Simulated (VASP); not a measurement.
# BeSnTe2 with PBE: from relaxation to properties, part 4 of 6

Aim: relax BeSnTe2, then compute properties on the relaxed cell. The cell is invented: it takes the structure of COD entry 1537798, SnS (space group 225 there), with some of its atoms replaced by other elements, volume scaled by an estimate. It may not be a known or stable phase.

VASP 6.6.1, plane waves and PAW; the level of theory is named at each step.

Still holding for the runs below: The k-mesh is coarse for a metal.

So far. Step 6 (Total and projected DOS (PBE)): The finer mesh and the other smearing move the Fermi level by -0.02 eV from the 5×5×4 run, a small shift, which tests the Fermi level alone. Of the states within 0.3 eV of the Fermi level, the largest shares in the PAW spheres are Te p 22 %, Sn s 11 % and Sn p 7 %. The rest lies in smaller channels or between the spheres. Step 7 (Volume scan with PBE, volume scale 0.94): The pressure here is 3.48 GPa.

### Step 8. Volume scan with PBE, volume scale 0.96

Level of this step: PBE; plane waves and PAW (Te, Sn_d, Be); invented cell (VASP).

File INCAR:

```
SYSTEM = BeSnTe2
PREC = Accurate
ENCUT = 400
EDIFF = 1E-06
NELM = 100
ISMEAR = -1
SIGMA = 0.05
LREAL = .FALSE.
ALGO = Normal
GGA = PE
NBANDS = 20
LORBIT = 11
LWAVE = .FALSE.
LCHARG = .FALSE.
KPAR = 2
ISIF = 2
```

File POSCAR:

```
BeSnTe2
1.0
    4.1855452682      0.0000000000      0.0000000000
    0.0000000000      4.1855452682      0.0000000000
    0.0000000000      0.0000000000      5.8723195276
Te Sn Be
2 1 1
Direct
    0.5000000000      0.5000000000      0.5000000000
    0.0000000000      0.0000000000      0.0000000000
    0.0000000000      0.0000000000      0.5000000000
    0.5000000000      0.5000000000      0.0000000000
```

File KPOINTS:

```
Automatic mesh
0
Gamma
5 5 4
0 0 0
```

Potentials, in the order of the species: Te, Sn_d and Be (PBE family, release 64).

The run is started by

```sh
$ mpirun -np 2 vasp_std
```

What it wrote:

```text
[... set-up lines as in an earlier step ...]
 entering main loop
       N       E                     dE             d eps       ncg     rms          rms(c)
DAV:   1     0.164439135116E+03    0.16444E+03   -0.10709E+04   720   0.119E+03
DAV:   2     0.525683334797E+01   -0.15918E+03   -0.15360E+03   744   0.303E+02
DAV:   3    -0.125746647440E+02   -0.17831E+02   -0.17236E+02   900   0.970E+01
DAV:   4    -0.132824422543E+02   -0.70778E+00   -0.70238E+00   864   0.196E+01
DAV:   5    -0.133039433707E+02   -0.21501E-01   -0.21489E-01  1064   0.369E+00    0.745E+00
DAV:   6    -0.132640641848E+02    0.39879E-01   -0.10110E-01   940   0.234E+00    0.477E+00
DAV:   7    -0.132701418632E+02   -0.60777E-02   -0.69890E-02   932   0.182E+00    0.280E-01
DAV:   8    -0.132684566671E+02    0.16852E-02   -0.88778E-03   832   0.819E-01    0.289E-01
DAV:   9    -0.132685534057E+02   -0.96739E-04   -0.10116E-03   880   0.192E-01    0.109E-01
DAV:  10    -0.132686450107E+02   -0.91605E-04   -0.68059E-05   832   0.495E-02    0.335E-02
DAV:  11    -0.132686616405E+02   -0.16630E-04   -0.20895E-05   828   0.319E-02    0.167E-02
DAV:  12    -0.132686620753E+02   -0.43480E-06   -0.26099E-06   836   0.119E-02
   1 F= -.13268662E+02 E0= -.13263840E+02  d E =-.964396E-02
```

Elapsed: 13 s, on 2 MPI ranks of Intel Xeon Platinum 8375C at 2.90GHz (Ice Lake), shared host; peak memory 0.34 GiB; 24 s of CPU time.

From OUTCAR (step 8):

```text
   ENCUT  =  400.0 eV  29.40 Ry    5.42 a.u.   6.83  6.83  9.58*2*pi/ulx,y,z

   NELECT =      28.0000    total number of electrons

 E-fermi :   6.8432

 k-point     1 :       0.0000    0.0000    0.0000
  band No.  band energies     occupation
    ...
     11       3.2314      2.00000
     12       5.3792      2.00000
     13       5.6090      2.00000
     14       5.6090      2.00000
     15       6.5619      1.99282
     16       9.3549      0.00000
     17      11.4144      0.00000
     18      11.4144      0.00000
     19      11.6384      0.00000
     20      12.4547      0.00000

  Total        1.4194810      1.4194810      1.3606235      0.0000000      0.0000000      0.0000000
  in kB       22.1068271     22.1068271     21.1901862      0.0000000      0.0000000      0.0000000
  external PRESSURE =      21.8012801 kB  Pullay stress =       0.0000000 kB

 POSITION                                       TOTAL-FORCE (eV/Angst)
 -----------------------------------------------------------------------------------
      2.09277      2.09277      2.93616         0.000000      0.000000      0.000000
      0.00000      0.00000      0.00000         0.000000      0.000000      0.000000
      0.00000      0.00000      2.93616         0.000000      0.000000      0.000000
      2.09277      2.09277      0.00000         0.000000      0.000000      0.000000
 -----------------------------------------------------------------------------------
    total drift:                               -0.000000      0.000000      0.000000

  FREE ENERGIE OF THE ION-ELECTRON SYSTEM (eV)
  ---------------------------------------------------
  free  energy   TOTEN  =       -13.2686620753 eV

  energy  without entropy=      -13.2590181170  energy(sigma->0) =      -13.26384010

[... 4 parts as in an earlier step ...]

[... 12 further parts left out ...]
```

Numbers from this step:

| Item | Value |
| --- | --- |
| free energy (TOTEN) | -13.27 eV |
| energy at zero smearing | -13.26 eV |
| Fermi energy | 6.843 eV |
| pressure | 2.180 GPa |

The pressure falls from 3.48 to 2.18 GPa.

The run ends at a pressure of 2.18 GPa.

### Step 9. Volume scan with PBE, volume scale 0.98

INCAR is that of step 8.

File POSCAR:

```
BeSnTe2
1.0
    4.2144120099      0.0000000000      0.0000000000
    0.0000000000      4.2144120099      0.0000000000
    0.0000000000      0.0000000000      5.9128195627
Te Sn Be
2 1 1
Direct
    0.5000000000      0.5000000000      0.5000000000
    0.0000000000      0.0000000000      0.0000000000
    0.0000000000      0.0000000000      0.5000000000
    0.5000000000      0.5000000000      0.0000000000
```

KPOINTS is that of step 8.

The run is started by

```sh
$ mpirun -np 2 vasp_std
```

What it wrote:

```text
[... set-up lines as in an earlier step ...]
 entering main loop
       N       E                     dE             d eps       ncg     rms          rms(c)
DAV:   1     0.168374531354E+03    0.16837E+03   -0.10586E+04   720   0.119E+03
DAV:   2     0.446150936790E+01   -0.16391E+03   -0.15826E+03   780   0.304E+02
DAV:   3    -0.127096668025E+02   -0.17171E+02   -0.16746E+02   888   0.969E+01
DAV:   4    -0.133121510319E+02   -0.60248E+00   -0.59815E+00   872   0.192E+01
[...]
DAV:  11    -0.132903339547E+02   -0.16189E-04   -0.19402E-05   852   0.312E-02    0.144E-02
DAV:  12    -0.132903353105E+02   -0.13558E-05   -0.37914E-06   856   0.135E-02    0.547E-03
DAV:  13    -0.132903349656E+02    0.34492E-06   -0.36367E-07   508   0.340E-03
   1 F= -.13290335E+02 E0= -.13285222E+02  d E =-.102256E-01
```

It took 14 s on 2 MPI ranks; peak memory 0.35 GiB; 28 s of CPU time.

Parts of OUTCAR (step 9):

```text
  Total        0.6798428      0.6798428      0.6464455      0.0000000      0.0000000      0.0000000
  in kB       10.3717131     10.3717131      9.8622019      0.0000000      0.0000000      0.0000000
  external PRESSURE =      10.2018760 kB  Pullay stress =       0.0000000 kB

 POSITION                                       TOTAL-FORCE (eV/Angst)
 -----------------------------------------------------------------------------------
      2.10721      2.10721      2.95641         0.000000      0.000000      0.000000
      0.00000      0.00000      0.00000         0.000000      0.000000      0.000000
      0.00000      0.00000      2.95641         0.000000      0.000000      0.000000
      2.10721      2.10721      0.00000         0.000000      0.000000      0.000000
 -----------------------------------------------------------------------------------
    total drift:                               -0.000000      0.000000      0.000000

  FREE ENERGIE OF THE ION-ELECTRON SYSTEM (eV)
  ---------------------------------------------------
  free  energy   TOTEN  =       -13.2903349656 eV

  energy  without entropy=      -13.2801093299  energy(sigma->0) =      -13.28522215

[... 1 part as in an earlier step ...]

[... 2 further parts left out ...]
[key lines of the parts left out:]
E-fermi :   6.5825
```

The pressure falls from 2.18 to 1.02 GPa.

The run ends at a pressure of 1.02 GPa.

### Step 10. Volume scan with PBE, volume scale 1

INCAR is that of step 9.

File POSCAR:

```
BeSnTe2
1.0
    4.2428886305      0.0000000000      0.0000000000
    0.0000000000      4.2428886305      0.0000000000
    0.0000000000      0.0000000000      5.9527722582
Te Sn Be
2 1 1
Direct
    0.5000000000      0.5000000000      0.5000000000
    0.0000000000      0.0000000000      0.0000000000
    0.0000000000      0.0000000000      0.5000000000
    0.5000000000      0.5000000000      0.0000000000
```

KPOINTS is that of step 9.

The run is started by

```sh
$ mpirun -np 2 vasp_std
```

What it wrote:

```text
[... set-up lines as in an earlier step ...]
 entering main loop
       N       E                     dE             d eps       ncg     rms          rms(c)
DAV:   1     0.167277311072E+03    0.16728E+03   -0.10678E+04   724   0.118E+03
DAV:   2     0.444917956077E+01   -0.16283E+03   -0.15646E+03   780   0.302E+02
DAV:   3    -0.126961154309E+02   -0.17145E+02   -0.16761E+02   896   0.967E+01
DAV:   4    -0.133282219253E+02   -0.63211E+00   -0.62732E+00   888   0.197E+01
[...]
DAV:  11    -0.132972864603E+02   -0.16727E-04   -0.17415E-05   828   0.288E-02    0.121E-02
DAV:  12    -0.132972881802E+02   -0.17199E-05   -0.41820E-06   880   0.134E-02    0.520E-03
DAV:  13    -0.132972878981E+02    0.28209E-06   -0.35505E-07   512   0.333E-03
   1 F= -.13297288E+02 E0= -.13291908E+02  d E =-.107608E-01
```

It took 15 s on 2 MPI ranks; peak memory 0.35 GiB.

From OUTCAR (step 10):

```text
  Total       -0.0109655     -0.0109655     -0.0125063      0.0000000      0.0000000     -0.0000000
  in kB       -0.1639437     -0.1639437     -0.1869807      0.0000000      0.0000000     -0.0000000
  external PRESSURE =      -0.1716227 kB  Pullay stress =       0.0000000 kB

[... 5 parts as in an earlier step ...]

[... 1 further part left out ...]
[key lines of the parts left out:]
E-fermi :   6.3324
```

The pressure falls from 1.02 to -0.02 GPa.

The run ends at a pressure of -0.02 GPa.

### Step 11. Volume scan with PBE, volume scale 1.02

INCAR is that of step 10.

File POSCAR:

```
BeSnTe2
1.0
    4.2709880496      0.0000000000      0.0000000000
    0.0000000000      4.2709880496      0.0000000000
    0.0000000000      0.0000000000      5.9921957399
Te Sn Be
2 1 1
Direct
    0.5000000000      0.5000000000      0.5000000000
    0.0000000000      0.0000000000      0.0000000000
    0.0000000000      0.0000000000      0.5000000000
    0.5000000000      0.5000000000      0.0000000000
```

KPOINTS is that of step 10.

The run is started by

```sh
$ mpirun -np 2 vasp_std
```

What it wrote:

```text
[... set-up lines as in an earlier step ...]
 entering main loop
       N       E                     dE             d eps       ncg     rms          rms(c)
DAV:   1     0.162668920552E+03    0.16267E+03   -0.10749E+04   720   0.121E+03
DAV:   2     0.559089483296E+01   -0.15708E+03   -0.15117E+03   728   0.288E+02
DAV:   3    -0.126836412895E+02   -0.18275E+02   -0.17683E+02   920   0.975E+01
DAV:   4    -0.133331080709E+02   -0.64947E+00   -0.64685E+00   896   0.188E+01
[...]
DAV:  11    -0.132910694233E+02   -0.17042E-04   -0.17216E-05   872   0.281E-02    0.118E-02
DAV:  12    -0.132910713693E+02   -0.19460E-05   -0.47316E-06   848   0.137E-02    0.432E-03
DAV:  13    -0.132910711779E+02    0.19143E-06   -0.31687E-07   532   0.319E-03
   1 F= -.13291071E+02 E0= -.13285477E+02  d E =-.111890E-01
```

The job ended after 16 s (2 MPI ranks; peak memory 0.36 GiB; 30 s of CPU time).

From OUTCAR (step 11):

```text
  Total       -0.6566931     -0.6566931     -0.6238699      0.0000000      0.0000000     -0.0000000
  in kB       -9.6256554     -9.6256554     -9.1445412      0.0000000      0.0000000     -0.0000000
  external PRESSURE =      -9.4652840 kB  Pullay stress =       0.0000000 kB

 POSITION                                       TOTAL-FORCE (eV/Angst)
 -----------------------------------------------------------------------------------
      2.13549      2.13549      2.99610         0.000000      0.000000      0.000000
      0.00000      0.00000      0.00000         0.000000      0.000000      0.000000
      0.00000      0.00000      2.99610         0.000000      0.000000      0.000000
      2.13549      2.13549      0.00000         0.000000      0.000000      0.000000
 -----------------------------------------------------------------------------------
    total drift:                               -0.000000      0.000000      0.000000

  FREE ENERGIE OF THE ION-ELECTRON SYSTEM (eV)
  ---------------------------------------------------
  free  energy   TOTEN  =       -13.2910711779 eV

  energy  without entropy=      -13.2798821594  energy(sigma->0) =      -13.28547667

[... 1 part as in an earlier step ...]

[... 2 further parts left out ...]
[key lines of the parts left out:]
E-fermi :   6.0923
```

The pressure falls from -0.02 to -0.95 GPa.

The run ends at a pressure of -0.95 GPa.

### Step 12. Volume scan with PBE, volume scale 1.04

INCAR is that of step 11.

File POSCAR:

```
BeSnTe2
1.0
    4.2987225154      0.0000000000      0.0000000000
    0.0000000000      4.2987225154      0.0000000000
    0.0000000000      0.0000000000      6.0311071922
Te Sn Be
2 1 1
Direct
    0.5000000000      0.5000000000      0.5000000000
    0.0000000000      0.0000000000      0.0000000000
    0.0000000000      0.0000000000      0.5000000000
    0.5000000000      0.5000000000      0.0000000000
```

KPOINTS is that of step 11.

The run is started by

```sh
$ mpirun -np 2 vasp_std
```

What it wrote:

```text
[... set-up lines as in an earlier step ...]
 entering main loop
       N       E                     dE             d eps       ncg     rms          rms(c)
DAV:   1     0.166974689518E+03    0.16697E+03   -0.10655E+04   724   0.119E+03
DAV:   2     0.396453612555E+01   -0.16301E+03   -0.15762E+03   776   0.301E+02
DAV:   3    -0.127599719988E+02   -0.16725E+02   -0.16132E+02   908   0.952E+01
DAV:   4    -0.133267612190E+02   -0.56679E+00   -0.56501E+00   864   0.184E+01
[...]
DAV:  11    -0.132731135941E+02   -0.16899E-04   -0.16688E-05   844   0.261E-02    0.105E-02
DAV:  12    -0.132731155045E+02   -0.19104E-05   -0.44575E-06   860   0.122E-02    0.433E-03
DAV:  13    -0.132731154196E+02    0.84855E-07   -0.25620E-07   540   0.287E-03
   1 F= -.13273115E+02 E0= -.13267379E+02  d E =-.114727E-01
```

Run time: 14 s. Hardware: 2 MPI ranks; peak memory 0.35 GiB; 26 s of CPU time.

From OUTCAR (step 12):

```text
  Total       -1.2557655     -1.2557655     -1.1904694      0.0000000      0.0000000      0.0000000
  in kB      -18.0527459    -18.0527459    -17.1140553      0.0000000      0.0000000      0.0000000
  external PRESSURE =     -17.7398490 kB  Pullay stress =       0.0000000 kB

 POSITION                                       TOTAL-FORCE (eV/Angst)
 -----------------------------------------------------------------------------------
      2.14936      2.14936      3.01555         0.000000      0.000000      0.000000
      0.00000      0.00000      0.00000         0.000000      0.000000      0.000000
      0.00000      0.00000      3.01555         0.000000      0.000000      0.000000
      2.14936      2.14936      0.00000         0.000000      0.000000      0.000000
 -----------------------------------------------------------------------------------
    total drift:                               -0.000000      0.000000      0.000000

  FREE ENERGIE OF THE ION-ELECTRON SYSTEM (eV)
  ---------------------------------------------------
  free  energy   TOTEN  =       -13.2731154196 eV

  energy  without entropy=      -13.2616427601  energy(sigma->0) =      -13.26737909

[... 1 part as in an earlier step ...]

[... 2 further parts left out ...]
[key lines of the parts left out:]
E-fermi :   5.8615
```

The pressure falls from -0.95 to -1.77 GPa.

The run ends at a pressure of -1.77 GPa.

### Step 13. Volume scan with PBE, volume scale 1.06

A prediction first. A parabola through the 6 pressures of evenly scaled cells so far, P = -0.02 -49.2 t +118 t² GPa with t = ln(V/V₁) and V₁ the volume at scale 1, gives -2.49 GPa at t = +0.0583.

INCAR is that of step 12.

File POSCAR:

```
BeSnTe2
1.0
    4.3261036518      0.0000000000      0.0000000000
    0.0000000000      4.3261036518      0.0000000000
    0.0000000000      0.0000000000      6.0695229234
Te Sn Be
2 1 1
Direct
    0.5000000000      0.5000000000      0.5000000000
    0.0000000000      0.0000000000      0.0000000000
    0.0000000000      0.0000000000      0.5000000000
    0.5000000000      0.5000000000      0.0000000000
```

KPOINTS is that of step 12.

The run is started by

```sh
$ mpirun -np 2 vasp_std
```

What it wrote:

```text
[... set-up lines as in an earlier step ...]
 entering main loop
       N       E                     dE             d eps       ncg     rms          rms(c)
DAV:   1     0.158155332055E+03    0.15816E+03   -0.10549E+04   720   0.116E+03
DAV:   2     0.325775866399E+01   -0.15490E+03   -0.14918E+03   784   0.284E+02
DAV:   3    -0.126980730879E+02   -0.15956E+02   -0.15530E+02   896   0.922E+01
DAV:   4    -0.133092475740E+02   -0.61117E+00   -0.60873E+00   888   0.192E+01
[...]
DAV:  11    -0.132446775452E+02   -0.17102E-04   -0.17462E-05   844   0.246E-02    0.109E-02
DAV:  12    -0.132446794394E+02   -0.18942E-05   -0.43768E-06   864   0.111E-02    0.393E-03
DAV:  13    -0.132446794083E+02    0.31037E-07   -0.24899E-07   528   0.287E-03
   1 F= -.13244679E+02 E0= -.13238877E+02  d E =-.116040E-01
```

Wall time 14 s (2 MPI ranks); peak memory 0.36 GiB; 26 s of CPU time.

Parts of OUTCAR (step 13):

```text
  Total       -1.8145143     -1.8145143     -1.7191796      0.0000000      0.0000000      0.0000000
  in kB      -25.5930813    -25.5930813    -24.2484198      0.0000000      0.0000000      0.0000000
  external PRESSURE =     -25.1448608 kB  Pullay stress =       0.0000000 kB

 POSITION                                       TOTAL-FORCE (eV/Angst)
 -----------------------------------------------------------------------------------
      2.16305      2.16305      3.03476         0.000000      0.000000      0.000000
      0.00000      0.00000      0.00000         0.000000      0.000000      0.000000
      0.00000      0.00000      3.03476         0.000000      0.000000      0.000000
      2.16305      2.16305      0.00000         0.000000      0.000000      0.000000
 -----------------------------------------------------------------------------------
    total drift:                               -0.000000      0.000000      0.000000

  FREE ENERGIE OF THE ION-ELECTRON SYSTEM (eV)
  ---------------------------------------------------
  free  energy   TOTEN  =       -13.2446794083 eV

  energy  without entropy=      -13.2330753780  energy(sigma->0) =      -13.23887739

[... 1 part as in an earlier step ...]

[... 2 further parts left out ...]
[key lines of the parts left out:]
E-fermi :   5.6395
```

The pressure falls from -1.77 to -2.51 GPa. The parabola predicted -2.49 GPa, +0.02 GPa off.

### Step 14. The series together

Times are for 2 MPI ranks of Intel Xeon Platinum 8375C at 2.90GHz (Ice Lake), shared host. Results by setting:

| no. | volume scale | energy above the lowest point (meV/atom) | pressure (GPa) | time | memory (GiB) |
| --- | --- | --- | --- | --- | --- |
| 1 | 0.94 | 16.49 | 3.481 | 13 s | 0.35 |
| 2 | 0.96 | 7.02 | 2.180 | 13 s | 0.34 |
| 3 | 0.98 | 1.67 | 1.020 | 14 s | 0.35 |
| 4 | 1 | 0 | -0.01716 | 15 s | 0.35 |
| 5 | 1.02 | 1.61 | -0.9465 | 16 s | 0.36 |
| 6 | 1.04 | 6.13 | -1.774 | 14 s | 0.35 |
| 7 | 1.06 | 13.26 | -2.514 | 14 s | 0.36 |

### Step 15. Fit for PBE

This step: Birch-Murnaghan fit, PBE; plane waves and PAW; invented cell (VASP 6.6.1).

Derived from the runs above.

This step gave:

- pressure derivative of the bulk modulus: 4.772
- r.m.s. error of the fit: 5.41e-7 eV/atom
- minimum inside the sampled range: yes
- bulk modulus: 48.96 GPa
- equilibrium volume of the fit: 26.79 Å³/atom

Table of energy above the fitted minimum by volume:

| volume (Å³/atom) | energy above the fitted minimum (eV/atom) |
| --- | --- |
| 25.18 | 0.0165 |
| 25.72 | 0.00702 |
| 26.25 | 0.00167 |
| 26.79 | -8.8e-7 |
| 27.33 | 0.00161 |
| 27.86 | 0.00613 |
| 28.40 | 0.0133 |

The fitted volume lies -0.02 % from the relaxed one.

[end of part 4 of 6]

[Lines on the potential files, build, host, timing and source positions are cut from VASP's logs without a mark.]

[Logs are printed without paths, hosts, clocks, repeated set-up lines and the standing remarks that a program may print on its own settings, such as how far it seeks lower states.]

[Hosts, paths, dates, database ids (printed as entryN), source tags and the programs' standing remarks are cut or masked in the printed files.]

[A measured line is paired with the nearest computed mode of its activity, which favours agreement.]

[In band tables of VASP the shares of atoms and orbitals are scaled to a sum of 1 inside the atoms' spheres.]
